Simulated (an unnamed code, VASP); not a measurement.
# HfTe2: VASP beside the unnamed code, part 2 of 2

Aim: how closely do two programs agree when they are given the same cell, functional and k mesh? The cell is taken from a series of runs on this material, whose earlier steps may have relaxed, scaled, displaced or heated it; both programs get it as it stands.

VASP 6.6.1 and the unnamed code.

So far: Starting point; the unnamed code: zone-centre phonons, PBEsol.

## (3) VASP: zone-centre phonons, PBEsol

Level of this step: PBEsol; plane waves and PAW (Hf_pv, Te) (VASP).

The same cell, functional, mesh and smearing now go to VASP, with its own data sets.

Lines of VASP's logs that name or quote its potential files are left out.

The input, INCAR:

```
SYSTEM = HfTe2
PREC = Accurate
ENCUT = 500
EDIFF = 1E-08
NELM = 120
ISMEAR = 1
SIGMA = 0.2
LREAL = .FALSE.
ALGO = Normal
GGA = PS
NBANDS = 17
LASPH = .TRUE.
LORBIT = 11
LWAVE = .FALSE.
LCHARG = .FALSE.
ISIF = 2
IBRION = 8
GGA_COMPAT = .FALSE.
NELMDL = -8
KPAR = 2
```

The input, POSCAR:

```
HfTe2
1.0
    3.9578900610      0.0000000000      0.0000000000
   -1.9789450305      3.4276333382      0.0000000000
    0.0000000000      0.0000000000     30.4240000000
Hf Te
1 2
Direct
    0.0000000000      0.0000000000      0.3286878780
    0.3333333333      0.6666666667      0.3860103556
    0.6666666667      0.3333333333      0.2713654004
```

The input, KPOINTS:

```
Automatic mesh
0
Gamma
12 12 1
0 0 0
```

Potentials, in the order of the species: Hf_pv and Te (PBE family, release 64).

The run is started by

```bash
$ mpirun -np 2 vasp_std
```

Numbers of over 12 decimals in the logs are rounded to 6 here.

What it wrote:

```text
[banner, memory and clock lines left out]
running    2 mpi-ranks, on    1 nodes
 distrk:  each k-point on    1 cores,    2 groups
 distr:  one band on    1 cores,    1 groups

 POSCAR found type information on POSCAR HfTe
 POSCAR found :  2 types and       3 ions
|                                                                             |
|               ----> ADVICE to this user running VASP <----                  |
|                                                                             |
|     You enforced a specific xc type in the INCAR file but a different       |
|     [... a line on the potential file left out ...]
|     I HOPE YOU KNOW WHAT YOU ARE DOING!                                     |
|                                                                             |

 LDA part: xc-table for (Slater+PW92), standard interpolation
 POSCAR, INCAR and KPOINTS ok, starting setup
 FFT: planning ... GRIDC
 FFT: planning ... GRID_SOFT
 FFT: planning ... GRID
 WAVECAR not read
 entering main loop
       N       E                     dE             d eps       ncg     rms          rms(c)
DAV:   1     0.950003604812E+02    0.95000E+02   -0.85184E+03   814   0.862E+02
DAV:   2    -0.110323047719E+02   -0.10603E+03   -0.10433E+03   862   0.149E+02
DAV:   3    -0.206062866792E+02   -0.95740E+01   -0.95380E+01   952   0.446E+01
DAV:   4    -0.208580006872E+02   -0.25171E+00   -0.25142E+00  1050   0.804E+00
DAV:   5    -0.208609112963E+02   -0.29106E-02   -0.29099E-02  1042   0.912E-01
DAV:   6    -0.208609834788E+02   -0.72182E-04   -0.72180E-04  1076   0.974E-02
DAV:   7    -0.208609848700E+02   -0.13912E-05   -0.13913E-05  1026   0.152E-02
DAV:   8    -0.208609849096E+02   -0.39567E-07   -0.39456E-07  1068   0.201E-03    0.433E+01
DAV:   9    -0.199743509230E+02    0.88663E+00   -0.28474E+00   701   0.728E+00    0.308E+01
DAV:  10    -0.199066289593E+02    0.67722E-01   -0.15077E+00   814   0.631E+00    0.936E+00
DAV:  11    -0.198522148667E+02    0.54414E-01   -0.23004E-01   799   0.243E+00    0.951E-01
DAV:  12    -0.198494566039E+02    0.27583E-02   -0.28295E-02   955   0.853E-01    0.605E-01
DAV:  13    -0.198492057662E+02    0.25084E-03   -0.36937E-03   855   0.300E-01    0.238E-01
DAV:  14    -0.198491463104E+02    0.59456E-04   -0.22766E-04   991   0.763E-02    0.121E-01
[...]
DAV:  24    -0.198498125300E+02   -0.37522E-05   -0.11190E-07   800   0.728E-04    0.600E-04
DAV:  25    -0.198498148493E+02   -0.23194E-05   -0.47801E-08   763   0.524E-04    0.424E-04
DAV:  26    -0.198498155635E+02   -0.71419E-06   -0.75235E-09   746   0.248E-04    0.395E-04
DAV:  27    -0.198498157657E+02   -0.20213E-06   -0.53552E-10   659   0.128E-04    0.131E-04
DAV:  28    -0.198498158293E+02   -0.63660E-07    0.47581E-10   637   0.661E-05    0.593E-05
DAV:  29    -0.198498158485E+02   -0.19162E-07    0.71347E-10   578   0.300E-05    0.276E-05
DAV:  30    -0.198498158592E+02   -0.10698E-07    0.75352E-10   573   0.189E-05    0.199E-05
DAV:  31    -0.198498158612E+02   -0.20275E-08    0.78386E-10   522   0.896E-06
   1 F= -.19849816E+02 E0= -.19848541E+02  d E =-.382514E-02
 Linear response reoptimize wavefunctions to high precision
DAV:   1    -0.198498158627E+02   -0.14547E-08    0.79666E-10   568   0.689E-06
DAV:   2    -0.198498158626E+02    0.48203E-10    0.80573E-10   426   0.281E-06
 Linear response DOF=           4
 Linear response progress:
  Degree of freedom:   1/  4
       N       E                     dE             d eps       ncg     rms          rms(c)
RMM:   1    -0.216254539754E+00   -0.21625E+00    0.47710E+00  1598   0.132E+01
RMM:   2    -0.225414385834E+00   -0.91598E-02   -0.40310E-02  2250   0.127E+00    0.440E-01
RMM:   3    -0.225025710159E+00    0.38868E-03   -0.22854E-03  3111   0.232E-01    0.132E-01
RMM:   4    -0.224725773397E+00    0.29994E-03   -0.20769E-04  3188   0.695E-02    0.113E-01
RMM:   5    -0.224382163632E+00    0.34361E-03   -0.46572E-05  2939   0.426E-02    0.101E-02
RMM:   6    -0.224349848954E+00    0.32315E-04   -0.56613E-06  3407   0.130E-02    0.297E-03
RMM:   7    -0.224357425766E+00   -0.75768E-05   -0.94084E-08  3146   0.437E-03    0.442E-03
RMM:   8    -0.224357157093E+00    0.26867E-06   -0.27052E-07  3391   0.157E-03    0.230E-03
RMM:   9    -0.224356332640E+00    0.82445E-06    0.58979E-08  3354   0.678E-04    0.925E-04
RMM:  10    -0.224356236417E+00    0.96224E-07    0.75708E-08  3377   0.305E-04    0.260E-04
RMM:  11    -0.224356238880E+00   -0.24637E-08    0.23656E-07  3567   0.137E-04    0.200E-04
RMM:  12    -0.224356245665E+00   -0.67849E-08    0.10754E-07  3397   0.735E-05    0.133E-04
RMM:  13    -0.224356270717E+00   -0.25052E-07    0.47821E-08  3307   0.468E-05    0.399E-04
RMM:  14    -0.224356259479E+00    0.11238E-07    0.32868E-08  3499   0.257E-05    0.455E-04
RMM:  15    -0.224356230737E+00    0.28742E-07    0.16089E-08  3323   0.179E-05    0.392E-04
RMM:  16    -0.224356166864E+00    0.63873E-07    0.64696E-09  3439   0.190E-05    0.256E-04
RMM:  17    -0.224356110950E+00    0.55914E-07    0.39786E-09  3651   0.150E-05    0.168E-04
RMM:  18    -0.224356059663E+00    0.51288E-07    0.54017E-10  3641   0.129E-05    0.884E-05
RMM:  19    -0.224356029354E+00    0.30309E-07    0.41197E-10  3695   0.995E-06    0.378E-05
RMM:  20    -0.224356015547E+00    0.13807E-07    0.57398E-11  3574   0.747E-06    0.115E-05
RMM:  21    -0.224356012127E+00    0.34199E-08    0.10039E-10  2349   0.588E-06    0.251E-06
 first order change of Fermi-energy   0.33386E-03
 force on displaced ion       1 direction 1 :  -3.467   0.000   0.000
 Linear response progress:
  Degree of freedom:   2/  4
       N       E                     dE             d eps       ncg     rms          rms(c)
RMM:   1    -0.258659892312E+00   -0.25866E+00    0.50826E+00   718   0.133E+01
RMM:   2    -0.268184643333E+00   -0.95248E-02   -0.40732E-02   992   0.125E+00    0.437E-01
RMM:   3    -0.267290412172E+00    0.89423E-03   -0.25811E-03  1346   0.269E-01    0.187E-01
RMM:   4    -0.266960744280E+00    0.32967E-03   -0.28727E-04  1435   0.835E-02    0.146E-01
RMM:   5    -0.266566278630E+00    0.39447E-03   -0.10288E-04  1296   0.550E-02    0.250E-02
RMM:   6    -0.266519430843E+00    0.46848E-04   -0.21372E-05  1487   0.212E-02    0.103E-02
RMM:   7    -0.266531055889E+00   -0.11625E-04   -0.76016E-06  1393   0.798E-03    0.655E-03
RMM:   8    -0.266549130908E+00   -0.18075E-04    0.29967E-06  1419   0.618E-03    0.186E-03
RMM:   9    -0.266547620939E+00    0.15100E-05    0.93551E-06  1377   0.279E-03    0.106E-03
RMM:  10    -0.266546608512E+00    0.10124E-05    0.85232E-06  1341   0.200E-03    0.876E-04
RMM:  11    -0.266546918497E+00   -0.30998E-06    0.50877E-06  1450   0.102E-03    0.527E-04
RMM:  12    -0.266546612956E+00    0.30554E-06    0.32691E-06  1324   0.632E-04    0.311E-04
RMM:  13    -0.266546052546E+00    0.56041E-06    0.23207E-06  1329   0.489E-04    0.160E-04
RMM:  14    -0.266545902968E+00    0.14958E-06    0.12674E-06  1305   0.351E-04    0.110E-04
RMM:  15    -0.266545888340E+00    0.14628E-07    0.87583E-07  1476   0.162E-04    0.921E-05
RMM:  16    -0.266545949668E+00   -0.61328E-07    0.56128E-07  1355   0.161E-04    0.340E-05
RMM:  17    -0.266545968446E+00   -0.18778E-07    0.34376E-07  1436   0.744E-05    0.437E-05
RMM:  18    -0.266545917969E+00    0.50477E-07    0.25576E-07  1347   0.620E-05    0.194E-05
RMM:  19    -0.266545894617E+00    0.23352E-07    0.13858E-07  1362   0.476E-05    0.111E-05
RMM:  20    -0.266545887373E+00    0.72438E-08    0.99090E-08  1409   0.274E-05    0.624E-06
 first order change of Fermi-energy   0.10341E-02
 force on displaced ion       1 direction 3 :  -0.000   0.000 -12.027
 Linear response progress:
  Degree of freedom:   3/  4
       N       E                     dE             d eps       ncg     rms          rms(c)
RMM:   1    -0.434524556465E-01   -0.43452E-01    0.49137E-02  6162   0.103E+00
RMM:   2    -0.442178590422E-01   -0.76540E-03   -0.23833E-03  4781   0.251E-01    0.282E-01
RMM:   3    -0.443239617491E-01   -0.10610E-03   -0.29587E-04  4421   0.926E-02    0.177E-01
RMM:   4    -0.445294098058E-01   -0.20545E-03   -0.95746E-05  4399   0.535E-02    0.120E-02
RMM:   5    -0.445144527585E-01    0.14957E-04   -0.58369E-06  4651   0.139E-02    0.712E-03
RMM:   6    -0.445009843864E-01    0.13468E-04   -0.91032E-07  4627   0.554E-03    0.291E-03
RMM:   7    -0.445002021594E-01    0.78223E-06   -0.90867E-08  5005   0.161E-03    0.221E-03
RMM:   8    -0.444987171481E-01    0.14850E-05   -0.14346E-08  4668   0.589E-04    0.625E-04
RMM:   9    -0.444991308903E-01   -0.41374E-06   -0.69869E-09  4940   0.213E-04    0.323E-04
RMM:  10    -0.444991572252E-01   -0.26335E-07   -0.80612E-10  4918   0.788E-05    0.790E-05
RMM:  11    -0.444991407030E-01    0.16522E-07    0.38847E-09  5028   0.262E-05    0.324E-05
RMM:  12    -0.444991121392E-01    0.28564E-07    0.93645E-10  4666   0.128E-05    0.553E-06
RMM:  13    -0.444991079340E-01    0.42052E-08   -0.25621E-09  4936   0.685E-06    0.129E-06
 first order change of Fermi-energy   0.20471E-03
 force on displaced ion       2 direction 1 :  -3.285   0.000   0.001
 Linear response progress:
  Degree of freedom:   4/  4
       N       E                     dE             d eps       ncg     rms          rms(c)
RMM:   1    -0.771449629083E-01   -0.77145E-01    0.65703E-02  1570   0.106E+00
RMM:   2    -0.771968680048E-01   -0.51905E-04   -0.23825E-03  1230   0.250E-01    0.418E-01
RMM:   3    -0.771068741403E-01    0.89994E-04   -0.40384E-04  1124   0.990E-02    0.240E-01
RMM:   4    -0.771390069836E-01   -0.32133E-04   -0.78000E-05  1146   0.448E-02    0.555E-02
RMM:   5    -0.771394548618E-01   -0.44788E-06   -0.14637E-05  1121   0.197E-02    0.129E-02
RMM:   6    -0.771261518677E-01    0.13303E-04   -0.16368E-06  1143   0.680E-03    0.758E-03
RMM:   7    -0.771184287050E-01    0.77232E-05   -0.52457E-07  1194   0.323E-03    0.294E-03
RMM:   8    -0.771245559077E-01   -0.61272E-05   -0.98299E-08  1148   0.166E-03    0.261E-03
RMM:   9    -0.771255283639E-01   -0.97246E-06   -0.87017E-09  1203   0.603E-04    0.958E-04
RMM:  10    -0.771245780378E-01    0.95033E-06   -0.19968E-08  1145   0.410E-04    0.561E-04
RMM:  11    -0.771255008588E-01   -0.92282E-06   -0.24263E-08  1207   0.281E-04    0.191E-04
RMM:  12    -0.771256977725E-01   -0.19691E-06   -0.18064E-09  1205   0.819E-05    0.132E-04
RMM:  13    -0.771264155232E-01   -0.71775E-06   -0.20661E-08  1234   0.244E-04    0.255E-04
RMM:  14    -0.771264497084E-01   -0.34185E-07    0.11630E-08  1248   0.590E-05    0.148E-04
RMM:  15    -0.771264858264E-01   -0.36118E-07    0.11947E-08  1267   0.689E-05    0.137E-05
RMM:  16    -0.771265074460E-01   -0.21620E-07    0.10283E-08  1254   0.228E-05    0.338E-05
RMM:  17    -0.771265046577E-01    0.27883E-08    0.19636E-08  1217   0.320E-05    0.135E-05
 first order change of Fermi-energy   0.12817E+00
 force on displaced ion       2 direction 3 :  -0.000  -0.000  -7.457
 Linear response finished
```

Parts of OUTCAR (step 3):

```text
ion  position               nearest neighbor table
   1  0.000  0.000  0.329-   3 2.87   2 2.87   3 2.87   2 2.87   3 2.87   2 2.87
   2  0.333  0.667  0.386-   1 2.87   1 2.87   1 2.87
   3  0.667  0.333  0.271-   1 2.87   1 2.87   1 2.87

  LATTYP: Found a hexagonal cell.
 ALAT       =     3.9578900610
 C/A-ratio  =     7.6869239749

 Subroutine GETGRP returns: Found 12 space group operations
 (whereof  6 operations were pure point group operations)

The static configuration has the point symmetry C_3v.
 The point group associated with its full space group is D_3d.

 Found     19 irreducible k-points:

   k-points           NKPTS =     19   k-points in BZ     NKDIM =     19   number of bands    NBANDS=     17

   dimension x,y,z NGX =    30 NGY =   30 NGZ =  224
   dimension x,y,z NGXF=    60 NGYF=   60 NGZF=  448

   ENCUT  =  500.0 eV  36.75 Ry    6.06 a.u.   7.22  7.22 55.47*2*pi/ulx,y,z

   NELECT =      22.0000    total number of electrons

 k-points in reciprocal lattice and weights: Automatic mesh
   0.00000000  0.00000000  0.00000000       0.007
   0.08333333  0.00000000  0.00000000       0.042
   0.16666667  0.00000000  0.00000000       0.042
   0.25000000  0.00000000  0.00000000       0.042
   0.33333333  0.00000000  0.00000000       0.042
   0.41666667  0.00000000  0.00000000       0.042
   0.50000000  0.00000000  0.00000000       0.021
   0.08333333  0.08333333  0.00000000       0.042
   0.16666667  0.08333333  0.00000000       0.083
[...]
0.33333333  0.25000000  0.00000000       0.083
   0.33333333  0.33333333  0.00000000       0.014

 average (electrostatic) potential at core
       1 -45.6451       2 -96.3192       3 -96.3192

  Total       -0.8695464     -0.8695464     -0.0573752      0.0000000     -0.0000000      0.0000000
  in kB       -3.3754288     -3.3754288     -0.2227206      0.0000000     -0.0000000      0.0000000
  external PRESSURE =      -2.3245261 kB  Pullay stress =       0.0000000 kB

  energy-cutoff  :      500.00
  volume of cell :      412.74
      direct lattice vectors                 reciprocal lattice vectors
     3.957890061  0.000000000  0.000000000     0.252659873  0.145873246  0.000000000
    -1.978945031  3.427633338  0.000000000     0.000000000  0.291746491  0.000000000
     0.000000000  0.000000000 30.424000000     0.000000000  0.000000000  0.032868788

 POSITION                                       TOTAL-FORCE (eV/Angst)
 -----------------------------------------------------------------------------------
      0.00000      0.00000     10.00000         0.000000      0.000000     -0.000000
     -0.00000      2.28509     11.74398         0.000000     -0.000000     -0.014393
      1.97895      1.14254      8.25602        -0.000000     -0.000000      0.014393
 -----------------------------------------------------------------------------------
    total drift:                                0.000000      0.000000     -0.000004

 Eigenvectors and eigenvalues of the dynamical matrix
 ----------------------------------------------------

   1 f  =    5.291287 THz    33.246135 2PiTHz  176.498329 cm-1    21.882994 meV
             X         Y         Z           dx          dy          dz
      0.000000  0.000000 10.000000     0.000000   -0.000000   -0.766935
     -0.000000  2.285089 11.743979     0.000000   -0.000000    0.453768
      1.978945  1.142544  8.256021    -0.000000    0.000000    0.453768

   2 f  =    4.127356 THz    25.932943 2PiTHz  137.673781 cm-1    17.069366 meV
             X         Y         Z           dx          dy          dz
      0.000000  0.000000 10.000000     0.000000   -0.000000    0.000000
     -0.000000  2.285089 11.743979     0.000000   -0.000000    0.707107
      1.978945  1.142544  8.256021    -0.000000    0.000000   -0.707107

   3 f  =    3.045969 THz    19.138386 2PiTHz  101.602580 cm-1    12.597109 meV
             X         Y         Z           dx          dy          dz
      0.000000  0.000000 10.000000    -0.000000   -0.000000   -0.000000
     -0.000000  2.285089 11.743979    -0.707107    0.000001    0.000000
      1.978945  1.142544  8.256021     0.707107   -0.000001   -0.000000

   4 f  =    3.045969 THz    19.138386 2PiTHz  101.602580 cm-1    12.597109 meV
             X         Y         Z           dx          dy          dz
      0.000000  0.000000 10.000000    -0.000000    0.000000   -0.000000
     -0.000000  2.285089 11.743979    -0.000001   -0.707107   -0.000000
      1.978945  1.142544  8.256021     0.000001    0.707107   -0.000000

   5 f  =    2.837987 THz    17.831600 2PiTHz   94.665066 cm-1    11.736967 meV
             X         Y         Z           dx          dy          dz
      0.000000  0.000000 10.000000     0.767735    0.000017    0.000000
     -0.000000  2.285089 11.743979    -0.453091   -0.000010   -0.000000
      1.978945  1.142544  8.256021    -0.453091   -0.000010    0.000000

   6 f  =    2.837987 THz    17.831600 2PiTHz   94.665066 cm-1    11.736967 meV
             X         Y         Z           dx          dy          dz
      0.000000  0.000000 10.000000    -0.000017    0.767735    0.000000
     -0.000000  2.285089 11.743979     0.000010   -0.453091    0.000000
      1.978945  1.142544  8.256021     0.000010   -0.453091    0.000000

   7 f/i=    0.001345 THz     0.008448 2PiTHz    0.044850 cm-1     0.005561 meV
             X         Y         Z           dx          dy          dz
      0.000000  0.000000 10.000000     0.000000    0.000000   -0.641725
     -0.000000  2.285089 11.743979     0.000000    0.000000   -0.542305
      1.978945  1.142544  8.256021     0.000000    0.000000   -0.542305

   8 f/i=    0.002821 THz     0.017722 2PiTHz    0.094084 cm-1     0.011665 meV
             X         Y         Z           dx          dy          dz
      0.000000  0.000000 10.000000    -0.567447    0.297635   -0.000000
     -0.000000  2.285089 11.743979    -0.480752    0.252162   -0.000000
      1.978945  1.142544  8.256021    -0.480752    0.252162   -0.000000

   9 f/i=    0.002821 THz     0.017722 2PiTHz    0.094084 cm-1     0.011665 meV
             X         Y         Z           dx          dy          dz
      0.000000  0.000000 10.000000    -0.297635   -0.567447   -0.000000
     -0.000000  2.285089 11.743979    -0.252162   -0.480752   -0.000000
      1.978945  1.142544  8.256021    -0.252162   -0.480752   -0.000000

 ELASTIC MODULI CONTR FROM IONIC RELAXATION (kBar)
 Direction    XX          YY          ZZ          XY          YZ          ZX
 --------------------------------------------------------------------------------
 XX         -81.2443    -51.1544   -118.0711      0.0000     42.2596     -0.0000
 YY         -51.1544    -81.2443   -118.0711     -0.0000    -42.2596      0.0000
 ZZ        -118.0711   -118.0711   -210.5882     -0.0000      0.0000      0.0000
 XY           0.0000     -0.0000     -0.0000    -15.0450     -0.0000     37.7122
 YZ          42.2596    -42.2596      0.0000     -0.0000   -118.7026      0.0000
 ZX          -0.0000      0.0000      0.0000     37.7122      0.0000    -94.5306
 --------------------------------------------------------------------------------
```

Harder data sets than Hf_pv exist (the GW ones), and pressures, volumes and forces can shift noticeably with them.

## (4) Differences

Known differences besides the potentials themselves: the unnamed code cuts the interaction across the vacuum, VASP repeats the sheet without a dipole correction; the data sets hold 58 valence electrons in the unnamed code (on its PAW soft_1 files) and 22 in VASP; the cutoff is 420 eV in the unnamed code and 500 eV in VASP; the unnamed code makes its cores anew for this functional, VASP keeps those of its PBE data sets. Total energies have different zeros and are not compared.

Compared:

```tsv
quantity	unnamed code	VASP	difference
optical mode 1 to 2 (cm⁻¹)	95.3	94.7	+0.69 %
optical mode 3 to 4 (cm⁻¹)	101.6	101.6	+0.03 %
optical mode 5 (cm⁻¹)	137.6	137.7	-0.02 %
optical mode 6 (cm⁻¹)	176.9	176.5	+0.22 %
```

Modes are paired by rising frequency, not by their patterns, so a pair may set unlike modes beside each other; they are those without the splitting of longitudinal modes. Where the cell holds vacuum, a pressure given here is an average over it and none of the material.

## (5) Summary of results

- r.m.s. difference of the optical zone-centre modes, each program's sorted by frequency (zone-centre phonons, PBEsol): 0.41 cm⁻¹
- difference in optical mode 1 to 2 (zone-centre phonons, PBEsol): +0.7 %

**Reading.** The r.m.s. difference of the optical zone-centre modes, each program's sorted by frequency is 0.41 cm⁻¹ (zone-centre phonons, PBEsol). The data sets hold unlike numbers of valence electrons (58 in the unnamed code and 22 in VASP), so part of the differences may come from the potentials. Among the rows given in per cent, the largest difference of the zone-centre phonons, PBEsol pair is in optical mode 1 to 2, +0.7 %. How closely two codes agree says nothing of how well the functional describes the real material.

[Lines on the potential files, build, host, timing and source positions are cut from VASP's logs without a mark.]

[Logs are printed without paths, hosts, clocks, repeated set-up lines and the standing remarks that a program may print on its own settings, such as how far it seeks lower states.]

[Hosts, paths, dates, database ids (printed as entryN), source tags and the programs' standing remarks are cut or masked in the printed files.]

[VASP runs that did not converge can be left out without a line of their own.]
